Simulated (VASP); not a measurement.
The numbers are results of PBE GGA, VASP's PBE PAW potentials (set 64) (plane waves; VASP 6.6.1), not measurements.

Input for VASP

KPOINTS:
```
K-points
0
gamma
  5 5 5
```

File POSCAR:
```
RuSi
1.0
  4.6678090259   0.0000000000   0.0000000000
  0.0000000000   4.6678090259   0.0000000000
  0.0000000000   0.0000000000   4.6678090259
Si Ru
4 4
Cartesian
  0.7502755179   1.5836289950   3.0841800309
  3.0841800309   0.7502755179   1.5836289950
  3.9175335080   3.9175335080   3.9175335080
  1.5836289950   3.0841800309   0.7502755179
  4.0469063265   2.9548072124   1.7130018135
  1.7130018135   4.0469063265   2.9548072124
  0.6209026994   0.6209026994   0.6209026994
  2.9548072124   1.7130018135   4.0469063265
```

### INCAR
```
ALGO=Normal
EDIFF=1E-6
EDIFFG=-0.02
ENCUT=500
GGA=PE
IBRION=2
ISIF=3
ISMEAR=0
LASPH=.TRUE.
LCHARG=.FALSE.
LMAXMIX=4
LREAL=.FALSE.
LWAVE=.FALSE.
NELM=100
NSW=40
PREC=Accurate
PSTRESS=100
SIGMA=0.05
SYSTEM=RuSi
```

POTCAR, in this order: Si Ru_pv (PBE.64 set). Program: vasp_std.

What VASP printed:

**OUTCAR**
```
 ion  position               nearest neighbor table
   1  0.161  0.339  0.661-   5 2.37   6 2.41   7 2.41   8 2.41   6 2.65   7 2.65   8 2.65   2 2.90
                             4 2.90   3 2.90   3 2.90   2 2.90   4 2.90
   2  0.661  0.161  0.339-   6 2.37   5 2.41   7 2.41   8 2.41   8 2.65   5 2.65   7 2.65   1 2.90
                             3 2.90   4 2.90   3 2.90   1 2.90   4 2.90
   3  0.839  0.839  0.839-   7 2.37   6 2.41   5 2.41   8 2.41   8 2.65   5 2.65   6 2.65   2 2.90
                             4 2.90   1 2.90   2 2.90   1 2.90   4 2.90
   4  0.339  0.661  0.161-   8 2.37   6 2.41   7 2.41   5 2.41   5 2.65   6 2.65   7 2.65   1 2.90
                             1 2.90   2 2.90   2 2.90   3 2.90   3 2.90
   5  0.867  0.633  0.367-   1 2.37   2 2.41   3 2.41   4 2.41   2 2.65   3 2.65   4 2.65   8 2.86
                             6 2.86   8 2.86   7 2.86   7 2.86   6 2.86
   6  0.367  0.867  0.633-   2 2.37   1 2.41   3 2.41   4 2.41   4 2.65   1 2.65   3 2.65   8 2.86
                             7 2.86   5 2.86   8 2.86   7 2.86   5 2.86
   7  0.133  0.133  0.133-   3 2.37   2 2.41   1 2.41   4 2.41   4 2.65   1 2.65   2 2.65   5 2.86
                             6 2.86   8 2.86   6 2.86   5 2.86   8 2.86
   8  0.633  0.367  0.867-   4 2.37   2 2.41   3 2.41   1 2.41   1 2.65   2 2.65   3 2.65   7 2.86
                             5 2.86   5 2.86   6 2.86   6 2.86   7 2.86
  LATTYP: Found a simple cubic cell.
 ALAT       =     4.6678090259
 Subroutine PRICEL returns:
 Original cell was already a primitive cell.
 Subroutine GETGRP returns: Found 12 space group operations
The static configuration has the point symmetry C_3 .
 The point group associated with its full space group is T   .
The dynamic configuration has the point symmetry C_3 .
 Subroutine INISYM returns: Found 12 space group operations
 Subroutine IBZKPT returns following result:
 Found     11 irreducible k-points:

 Following reciprocal coordinates:
            Coordinates               Weight
  0.000000  0.000000  0.000000      1.000000
  0.200000  0.000000  0.000000      6.000000
  0.400000  0.000000  0.000000      6.000000
  0.200000  0.200000  0.000000     12.000000
  0.400000  0.200000  0.000000     12.000000
 -0.200000  0.400000  0.000000     12.000000
  0.400000  0.400000  0.000000     12.000000
  0.200000  0.200000  0.200000      8.000000
  0.400000  0.200000  0.200000     24.000000
...
```

File OSZICAR:
```
       N       E                     dE             d eps       ncg     rms          rms(c)
DAV:   1     0.725438015923E+03    0.72544E+03   -0.40139E+04   970   0.166E+03
DAV:   2    -0.299646985780E+02   -0.75540E+03   -0.73955E+03   981   0.489E+02
DAV:   3    -0.658827923034E+02   -0.35918E+02   -0.34993E+02  1153   0.957E+01
DAV:   4    -0.665973591915E+02   -0.71457E+00   -0.71232E+00  1116   0.127E+01
DAV:   5    -0.666104865731E+02   -0.13127E-01   -0.13121E-01  1211   0.176E+00    0.344E+01
DAV:   6    -0.640462506405E+02    0.25642E+01   -0.20997E+01  1072   0.263E+01    0.802E+00
DAV:   7    -0.636523827400E+02    0.39387E+00   -0.27687E+00  1064   0.927E+00    0.784E+00
DAV:   8    -0.635496615261E+02    0.10272E+00   -0.37580E-01  1035   0.348E+00    0.760E-01
DAV:   9    -0.635481907265E+02    0.14708E-02   -0.15929E-02  1190   0.631E-01    0.473E-01
DAV:  10    -0.635476983242E+02    0.49240E-03   -0.26825E-03  1062   0.329E-01    0.119E-01
DAV:  11    -0.635476700320E+02    0.28292E-04   -0.26676E-04  1094   0.952E-02    0.546E-02
DAV:  12    -0.635476712932E+02   -0.12612E-05   -0.14383E-05  1110   0.223E-02    0.120E-02
DAV:  13    -0.635476678982E+02    0.33949E-05   -0.22208E-06   660   0.911E-03    0.411E-03
DAV:  14    -0.635476675696E+02    0.32870E-06   -0.31842E-07   557   0.328E-03
   1 F= -.57199788E+02 E0= -.57199786E+02  d E =-.571998E+02
```

OUTCAR:
```
------------------------ aborting loop because EDIFF is reached ----------------------------------------
  FORCE on cell =-STRESS in cart. coord.  units (eV):
  Direction    XX          YY          ZZ          XY          YZ          ZX
  --------------------------------------------------------------------------------------
  Total        6.3903071      6.3903071      6.3903071     -0.0000000     -0.0000000     -0.0000000
  in kB      100.6683782    100.6683782    100.6683782     -0.0000000     -0.0000000     -0.0000000
  external PRESSURE =       0.6683782 kB  Pullay stress =     100.0000000 kB
  volume of cell :      101.70
      direct lattice vectors                 reciprocal lattice vectors
     4.667809026  0.000000000  0.000000000     0.214233272  0.000000000  0.000000000
     0.000000000  4.667809026  0.000000000     0.000000000  0.214233272  0.000000000
     0.000000000  0.000000000  4.667809026     0.000000000  0.000000000  0.214233272
 POSITION                                       TOTAL-FORCE (eV/Angst)
 -----------------------------------------------------------------------------------
      0.75028      1.58363      3.08418         0.004965     -0.004965      0.004965
      3.08418      0.75028      1.58363         0.004965      0.004965     -0.004965
      3.91753      3.91753      3.91753        -0.004965     -0.004965     -0.004965
      1.58363      3.08418      0.75028        -0.004965      0.004965      0.004965
      4.04691      2.95481      1.71300        -0.002855      0.002855     -0.002855
      1.71300      4.04691      2.95481        -0.002855     -0.002855      0.002855
      0.62090      0.62090      0.62090         0.002855      0.002855      0.002855
      2.95481      1.71300      4.04691         0.002855     -0.002855     -0.002855
 -----------------------------------------------------------------------------------
    total drift:                                0.000000      0.000000     -0.000000
  FREE ENERGIE OF THE ION-ELECTRON SYSTEM (eV)
  ---------------------------------------------------
  free  energy   TOTEN  =       -63.5476675696 eV

  energy  without entropy=      -63.5476625573  energy(sigma->0) =      -63.54766506
  enthalpy is  TOTEN    =       -57.1997883346 eV   P V=        6.3478792349

 reached required accuracy - stopping structural energy minimisation
```
(Selected blocks of OUTCAR.)

**OUTCAR**
```
 val. band max:       12.6976955341   @ k =   0.2000   0.0000   0.0000

 cond. band min:      12.9559418519   @ k =   0.4000   0.2000   0.0000


 Fermi energy:        12.8234977049

 k-point     1 :       0.0000    0.0000    0.0000
  band No.  band energies     occupation
      1     -30.2850      2.00000
      2     -30.2850      2.00000
      3     -30.2850      2.00000
      4     -30.0935      2.00000
      5     -30.0935      2.00000
      6     -30.0935      2.00000
      7     -30.0892      2.00000
      8     -29.9224      2.00000
      9     -29.9224      2.00000
     10     -29.8538      2.00000
     11     -29.8538      2.00000
     12     -29.8538      2.00000
     13      -0.0185      2.00000
     14       4.1862      2.00000
     15       4.1862      2.00000
     16       4.1862      2.00000
     17       7.1529      2.00000
     18       7.1529      2.00000
     19       7.1529      2.00000
     20       8.0087      2.00000
     21       8.0087      2.00000
     22       8.0087      2.00000
     23       8.0449      2.00000
     24       8.9044      2.00000
     25       8.9044      2.00000
     26       8.9784      2.00000
     27       8.9784      2.00000
     28       8.9784      2.00000
     29      10.2402      2.00000
     30      10.2402      2.00000
     31      10.2402      2.00000
     32      12.2321      2.00000
     33      12.2321      2.00000
     34      12.2321      2.00000
     35      12.4125      2.00000
     36      12.4125      2.00000
     37      13.8002      0.00000
     38      13.8002      0.00000
     39      13.8002      0.00000
     40      15.9496      0.00000
     41      15.9496      0.00000
     42      15.9496      0.00000
     43      17.2987      0.00000

 k-point     2 :       0.2000    0.0000    0.0000
  band No.  band energies     occupation
      1     -30.3114      2.00000
      2     -30.2920      2.00000
      3     -30.2425      2.00000
      4     -30.1310      2.00000
      5     -30.1151      2.00000
...
```

The compound is RuSi in the B20 structure. It was relaxed first under an external pressure of 10 GPa.
